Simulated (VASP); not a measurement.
```
CELL_PARAMETERS angstrom
      2.89337     0.00000     0.00000
      0.00000     2.89337     0.00000
      0.00000     0.00000     2.89337
ATOMIC_POSITIONS crystal
  Mn 0.00000 0.00000 0.00000
  As 0.50000 0.50000 0.50000
```

Level of theory: PBEsol GGA, VASP's PBE PAW potentials (set 64) (plane waves; VASP). Numerical set-up: 400 eV cut-off, Gaussian smearing of 0.050 eV, potentials Mn_pv As.

Predict the band gap (along the path) with the smallest direct gap where there is one.

The band gap (along the path) is none (metal, semimetal or under 0.01 eV).

The structure was generated: MnAs was put into the CsCl type type (Pm-3m), which need not be its known phase. It was relaxed first, which changed the volume by -36 %. The run is not spin-polarised, so no magnetic state was tried.
